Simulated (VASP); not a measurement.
Calculation: PBEsol GGA, VASP's PBE PAW potentials (set 64) (plane waves; VASP 6.6.1).

VASP input:

**POSCAR**
```
Al2HgS4
1
   -2.8294550000     2.8294550000     5.1993230000
    2.8294550000    -2.8294550000     5.1993230000
    2.8294550000     2.8294550000    -5.1993230000
Al Hg S
2 1 4
Direct
  0.2500000000   0.7500000000   0.5000000000
  0.5000000000   0.5000000000   0.0000000000
  0.0000000000   0.0000000000   0.0000000000
  0.1453600000   0.5974600000   0.0135400000
  0.4025400000   0.4160800000   0.5479000000
  0.5839200000   0.1318200000   0.9864600000
  0.8681800000   0.8546400000   0.4521000000
```

INCAR:
```
ALGO = Normal
EDIFF = 1E-6
EDIFFG = -0.01
ENCUT = 300
GGA = PS
IBRION = 2
ISIF = 3
ISMEAR = -1
LASPH = .True.
LCHARG = .False.
LMAXMIX = 6
LREAL = .False.
LWAVE = .False.
NELM = 100
NSW = 50
PREC = Accurate
SIGMA = 0.01
SYSTEM = Al2HgS4
```

File KPOINTS:
```
kpoints
0
G
  6 6 6
```

POTCAR, in this order: Al Hg S (PBE.64 set). Program: vasp_std.

What VASP printed:

File OUTCAR:
```
 ion  position               nearest neighbor table
   1  0.250  0.750  0.500-   4 2.29   5 2.29   6 2.29   7 2.29
   2  0.500  0.500  0.000-   4 2.29   5 2.29   6 2.29   7 2.29
   3  0.000  0.000  0.000-   5 2.61   4 2.61   6 2.61   7 2.61
   4  0.145  0.597  0.014-   1 2.29   2 2.29   3 2.61
   5  0.403  0.416  0.548-   1 2.29   2 2.29   3 2.61
   6  0.584  0.132  0.986-   1 2.29   2 2.29   3 2.61
   7  0.868  0.855  0.452-   1 2.29   2 2.29   3 2.61
  LATTYP: Found a body centered tetragonal cell.
 ALAT       =     5.6589100000
 C/A-ratio  =     1.8375704862
 Subroutine PRICEL returns:
 Original cell was already a primitive cell.
 Subroutine GETGRP returns: Found  4 space group operations
The static configuration has the point symmetry S_4 .
The dynamic configuration has the point symmetry S_4 .
 Subroutine INISYM returns: Found  4 space group operations
 Subroutine IBZKPT returns following result:
 Found     36 irreducible k-points:

 Following reciprocal coordinates:
            Coordinates               Weight
  0.000000  0.000000  0.000000      1.000000
  0.166667 -0.000000  0.000000      8.000000
  0.333333 -0.000000  0.000000      8.000000
  0.500000  0.000000  0.000000      4.000000
  0.166667  0.166667 -0.000000      8.000000
  0.333333  0.166667 -0.000000      8.000000
 -0.333333 -0.166667  0.500000      8.000000
  0.500000  0.166667  0.000000      8.000000
  0.500000 -0.166667 -0.333333      8.000000
 -0.333333  0.166667 -0.000000      8.000000
  0.333333 -0.166667 -0.166667      8.000000
 -0.166667  0.166667  0.000000      4.000000
  0.333333  0.333333  0.000000      8.000000
  0.500000  0.333333  0.000000      8.000000
  0.500000 -0.333333 -0.166667      8.000000
 -0.333333  0.333333  0.000000      4.000000
  0.500000  0.500000  0.000000      2.000000
  0.166667  0.166667  0.166667      8.000000
  0.333333  0.166667  0.166667      8.000000
 -0.166667  0.166667  0.166667      4.000000
  0.333333  0.333333  0.166667      4.000000
 -0.333333  0.333333  0.166667      4.000000
  0.333333 -0.333333  0.166667      4.000000
 -0.166667  0.333333  0.166667      8.000000
  0.500000  0.500000  0.166667      4.000000
 -0.333333  0.500000  0.166667      8.000000
  0.333333  0.500000  0.333333      8.000000
 -0.166667  0.500000  0.166667      8.000000
 -0.333333 -0.333333  0.166667      8.000000
 -0.166667 -0.333333  0.166667      8.000000
 -0.166667 -0.166667  0.166667      2.000000
 -0.333333  0.333333  0.333333      4.000000
  0.500000  0.500000  0.333333      4.000000
 -0.333333  0.500000  0.333333      8.000000
 -0.333333 -0.333333  0.333333      2.000000
  0.500000  0.500000  0.500000      1.000000
   k-points           NKPTS =     36   k-points in BZ     NKDIM =     36   number of bands    NBANDS=     25
   number of dos      NEDOS =    301   number of ions     NIONS =      7
   total plane-waves  NPLWV =  64000
   dimension x,y,z NGX =    40 NGY =   40 NGZ =   40
   dimension x,y,z NGXF=    80 NGYF=   80 NGZF=   80
   ions per type =               2   1   4
   PREC   = accura    normal or accurate (medium, high low for compatibility)
   ISTART =      0    job   : 0-new  1-cont  2-samecut
   ICHARG =      2    charge: 1-file 2-atom 10-const
   ISPIN  =      1    spin polarized calculation?
   LNONCOLLINEAR =      F non collinear calculations
   LSORBIT =      F    spin-orbit coupling
   INIWAV =      1    electr: 0-lowe 1-rand  2-diag
   ENCUT  =  300.0 eV  22.05 Ry    4.70 a.u.   9.27  9.27  9.27*2*pi/ulx,y,z
   NELM   =    100;   NELMIN=  2; NELMDL= -5     # of ELM steps
   EDIFF  = 0.1E-05   stopping-criterion for ELM
   LREAL  =      F    real-space projection
...
```

**OSZICAR**
```
...
DAV:   4    -0.320567949578E+02    0.67408E-02   -0.54694E-02  2108   0.265E+00    0.118E+00
DAV:   5    -0.320503121553E+02    0.64828E-02   -0.14228E-02  2297   0.948E-01    0.812E-01
DAV:   6    -0.320499211740E+02    0.39098E-03   -0.25761E-03  2053   0.397E-01    0.219E-01
DAV:   7    -0.320499181446E+02    0.30294E-05   -0.74746E-04  2327   0.312E-01    0.542E-02
DAV:   8    -0.320499204267E+02   -0.22821E-05   -0.30238E-05  2269   0.518E-02    0.156E-02
DAV:   9    -0.320499204248E+02    0.18895E-08   -0.44464E-06  2252   0.160E-02
   2 F= -.32049920E+02 E0= -.32049920E+02  d E =-.759696E-01
       N       E                     dE             d eps       ncg     rms          rms(c)
DAV:   1    -0.322122249100E+02   -0.16230E+00   -0.31364E+00  2060   0.154E+01    0.314E+00
DAV:   2    -0.320897204424E+02    0.12250E+00   -0.34143E-01  1953   0.603E+00    0.106E+00
DAV:   3    -0.320754188410E+02    0.14302E-01   -0.59120E-02  2288   0.188E+00    0.110E+00
DAV:   4    -0.320738908573E+02    0.15280E-02   -0.62710E-03  2102   0.755E-01    0.143E-01
DAV:   5    -0.320730624880E+02    0.82837E-03   -0.34509E-03  1949   0.634E-01    0.129E-01
DAV:   6    -0.320730852272E+02   -0.22739E-04   -0.36450E-04  2300   0.122E-01    0.103E-01
DAV:   7    -0.320730843048E+02    0.92236E-06   -0.20542E-05  2218   0.261E-02    0.244E-02
DAV:   8    -0.320730822982E+02    0.20066E-05   -0.97658E-06  2084   0.208E-02    0.618E-03
DAV:   9    -0.320730821431E+02    0.15510E-06   -0.63471E-07  1026   0.951E-03
   3 F= -.32073082E+02 E0= -.32073082E+02  d E =-.991313E-01
       N       E                     dE             d eps       ncg     rms          rms(c)
DAV:   1    -0.320830292614E+02   -0.99470E-02   -0.62629E-01  1800   0.427E+00    0.623E-01
DAV:   2    -0.320832004497E+02   -0.17119E-03   -0.40605E-02  2259   0.130E+00    0.336E-01
DAV:   3    -0.320827286115E+02    0.47184E-03   -0.12304E-03  2268   0.244E-01    0.249E-01
DAV:   4    -0.320825154953E+02    0.21312E-03   -0.79756E-04  2231   0.141E-01    0.784E-02
DAV:   5    -0.320825204142E+02   -0.49189E-05   -0.10184E-04  2276   0.684E-02    0.407E-02
DAV:   6    -0.320825204074E+02    0.67703E-08   -0.48226E-06  2284   0.153E-02
   4 F= -.32082520E+02 E0= -.32082520E+02  d E =-.943826E-02
       N       E                     dE             d eps       ncg     rms          rms(c)
DAV:   1    -0.320962245570E+02   -0.13704E-01   -0.42791E+00  1800   0.112E+01    0.157E+00
DAV:   2    -0.320972944957E+02   -0.10699E-02   -0.28176E-01  2275   0.344E+00    0.833E-01
DAV:   3    -0.320939992542E+02    0.32952E-02   -0.88391E-03  2251   0.653E-01    0.616E-01
DAV:   4    -0.320926273278E+02    0.13719E-02   -0.52436E-03  2255   0.356E-01    0.193E-01
DAV:   5    -0.320926457267E+02   -0.18399E-04   -0.66741E-04  2269   0.181E-01    0.108E-01
DAV:   6    -0.320926421067E+02    0.36200E-05   -0.32088E-05  2325   0.391E-02    0.741E-02
DAV:   7    -0.320926426842E+02   -0.57750E-06   -0.21752E-05  2157   0.286E-02    0.116E-02
DAV:   8    -0.320926427922E+02   -0.10798E-06   -0.37866E-06  1987   0.111E-02
   5 F= -.32092643E+02 E0= -.32092643E+02  d E =-.195606E-01
       N       E                     dE             d eps       ncg     rms          rms(c)
DAV:   1    -0.320969784007E+02   -0.43357E-02   -0.79154E-01  1800   0.442E+00    0.592E-01
DAV:   2    -0.320988635639E+02   -0.18852E-02   -0.47061E-02  2241   0.123E+00    0.273E-01
DAV:   3    -0.320985237233E+02    0.33984E-03   -0.10101E-03  2254   0.229E-01    0.203E-01
DAV:   4    -0.320983783349E+02    0.14539E-03   -0.54059E-04  2156   0.117E-01    0.675E-02
DAV:   5    -0.320983820391E+02   -0.37042E-05   -0.77661E-05  2326   0.557E-02    0.278E-02
DAV:   6    -0.320983818936E+02    0.14553E-06   -0.35123E-06  2038   0.127E-02
   6 F= -.32098382E+02 E0= -.32098382E+02  d E =-.573910E-02
       N       E                     dE             d eps       ncg     rms          rms(c)
DAV:   1    -0.320945133624E+02    0.38687E-02   -0.43587E+00  1800   0.104E+01    0.131E+00
DAV:   2    -0.321050730288E+02   -0.10560E-01   -0.26380E-01  2257   0.289E+00    0.596E-01
DAV:   3    -0.321031475140E+02    0.19255E-02   -0.57288E-03  2254   0.549E-01    0.444E-01
DAV:   4    -0.321023875577E+02    0.75996E-03   -0.28636E-03  2156   0.268E-01    0.155E-01
DAV:   5    -0.321023958172E+02   -0.82596E-05   -0.40380E-04  2309   0.128E-01    0.662E-02
DAV:   6    -0.321023940952E+02    0.17221E-05   -0.18642E-05  2303   0.287E-02    0.400E-02
DAV:   7    -0.321023957568E+02   -0.16617E-05   -0.92391E-06  2211   0.176E-02    0.906E-03
DAV:   8    -0.321023964532E+02   -0.69635E-06   -0.10576E-06  1167   0.937E-03
   7 F= -.32102396E+02 E0= -.32102396E+02  d E =-.975366E-02
       N       E                     dE             d eps       ncg     rms          rms(c)
DAV:   1    -0.321023451445E+02    0.50612E-04   -0.18814E-01  1802   0.216E+00    0.317E-01
DAV:   2    -0.321028032588E+02   -0.45811E-03   -0.11099E-02  2244   0.600E-01    0.144E-01
DAV:   3    -0.321027222271E+02    0.81032E-04   -0.23455E-04  2244   0.110E-01    0.107E-01
DAV:   4    -0.321026829083E+02    0.39319E-04   -0.13287E-04  2141   0.579E-02    0.343E-02
DAV:   5    -0.321026818802E+02    0.10281E-05   -0.19332E-05  2325   0.276E-02    0.132E-02
DAV:   6    -0.321026815070E+02    0.37318E-06   -0.77565E-07  1174   0.627E-03
   8 F= -.32102682E+02 E0= -.32102682E+02  d E =-.100387E-01
       N       E                     dE             d eps       ncg     rms          rms(c)
DAV:   1    -0.321364360596E+02   -0.33754E-01   -0.97040E-01  1879   0.801E+00    0.148E+00
DAV:   2    -0.321051621870E+02    0.31274E-01   -0.99028E-02  2214   0.342E+00    0.471E-01
DAV:   3    -0.321016527476E+02    0.35094E-02   -0.18715E-02  2169   0.107E+00    0.472E-01
DAV:   4    -0.321014545523E+02    0.19820E-03   -0.20608E-03  2097   0.506E-01    0.805E-02
DAV:   5    -0.321012540888E+02    0.20046E-03   -0.68884E-04  2124   0.279E-01    0.757E-02
DAV:   6    -0.321012611662E+02   -0.70774E-05   -0.10810E-04  2237   0.777E-02    0.565E-02
DAV:   7    -0.321012645778E+02   -0.34116E-05   -0.20453E-05  2221   0.461E-02    0.132E-02
DAV:   8    -0.321012656127E+02   -0.10349E-05   -0.69927E-07  1111   0.924E-03    0.245E-03
DAV:   9    -0.321012655175E+02    0.95204E-07   -0.19836E-07  1017   0.380E-03
   9 F= -.32101266E+02 E0= -.32101266E+02  d E =0.141599E-02
       N       E                     dE             d eps       ncg     rms          rms(c)
DAV:   1    -0.321174281788E+02   -0.16163E-01   -0.38924E-01  1863   0.510E+00    0.959E-01
DAV:   2    -0.321050591664E+02    0.12369E-01   -0.39504E-02  2218   0.205E+00    0.305E-01
DAV:   3    -0.321036015907E+02    0.14576E-02   -0.66575E-03  2167   0.641E-01    0.306E-01
DAV:   4    -0.321034652525E+02    0.13634E-03   -0.71214E-04  2121   0.277E-01    0.464E-02
DAV:   5    -0.321033840084E+02    0.81244E-04   -0.28134E-04  2076   0.179E-01    0.446E-02
DAV:   6    -0.321033842197E+02   -0.21133E-06   -0.36355E-05  2312   0.399E-02    0.358E-02
DAV:   7    -0.321033823462E+02    0.18735E-05   -0.48392E-06  1972   0.207E-02    0.101E-02
DAV:   8    -0.321033816702E+02    0.67606E-06   -0.30148E-07  1022   0.499E-03
  10 F= -.32103382E+02 E0= -.32103382E+02  d E =-.700163E-03
       N       E                     dE             d eps       ncg     rms          rms(c)
DAV:   1    -0.321034653076E+02   -0.82961E-04   -0.17930E-02  1800   0.704E-01    0.104E-01
DAV:   2    -0.321034912931E+02   -0.25985E-04   -0.10456E-03  2383   0.203E-01    0.443E-02
DAV:   3    -0.321034735307E+02    0.17762E-04   -0.34053E-05  2277   0.374E-02    0.319E-02
DAV:   4    -0.321034665490E+02    0.69817E-05   -0.19694E-05  2197   0.239E-02    0.961E-03
DAV:   5    -0.321034660551E+02    0.49387E-06   -0.25977E-06  1670   0.113E-02
  11 F= -.32103466E+02 E0= -.32103466E+02  d E =-.843849E-04
```

OUTCAR:
```
------------------------ aborting loop because EDIFF is reached ----------------------------------------
  FORCE on cell =-STRESS in cart. coord.  units (eV):
  Direction    XX          YY          ZZ          XY          YZ          ZX
  --------------------------------------------------------------------------------------
  Total       -0.0247142     -0.0247142      0.0470844     -0.0000002      0.0000000     -0.0000000
  in kB       -0.2570525     -0.2570525      0.4897256     -0.0000023      0.0000000     -0.0000000
  external PRESSURE =      -0.0081265 kB  Pullay stress =       0.0000000 kB
  volume of cell :      154.04
      direct lattice vectors                 reciprocal lattice vectors
    -2.750916239  2.750916129  5.088850631    -0.000000004  0.181757628  0.098254014
     2.750916239 -2.750916129  5.088850631     0.181757628  0.000000004  0.098254014
     2.750916129  2.750916239 -5.088850631     0.181757624  0.181757631  0.000000000
  FREE ENERGIE OF THE ION-ELECTRON SYSTEM (eV)
  ---------------------------------------------------
  free  energy   TOTEN  =       -32.1034660551 eV

  energy  without entropy=      -32.1034660551  energy(sigma->0) =      -32.10346606

 reached required accuracy - stopping structural energy minimisation
```
(Selected blocks of OUTCAR.)

### CONTCAR
```
Al2HgS4
   1.00000000000000
    -2.7509162393718483    2.7509161294006899    5.0888506306682126
     2.7509162393718483   -2.7509161294006899    5.0888506306682126
     2.7509161294006899    2.7509162393718483   -5.0888506306682126
  Al              Hg              S
     2     1     4
Direct
     0.2500000000000000    0.7500000000000000    0.5000000000000000
     0.5000000000000000    0.5000000000000000    1.0000000000000000
     1.0000000000000000    0.0000000000000000    1.0000000000000000
     0.1336400779705754    0.5895925825955324    0.9993085876208804
     0.4104074174044676    0.4097160050253479    0.5440474953750430
     0.5902839949746519    0.1343314903496950    0.0006914123791197
     0.8656685096503048    0.8663599220294244    0.4559525046249570
```

Energy and stress use the plane-wave basis of the starting cell.

The structure comes from a computed database's Al2HgS4 entry; how it stands against other phases isn't given here. This run relaxes it. Symmetry was kept, so distortions that lower it aren't found. The run is one of a series of settings (EDIFFG = -0.01, IBRION = 2, ISIF = 3, NSW = 50 against the base run), some of them coarse on purpose.
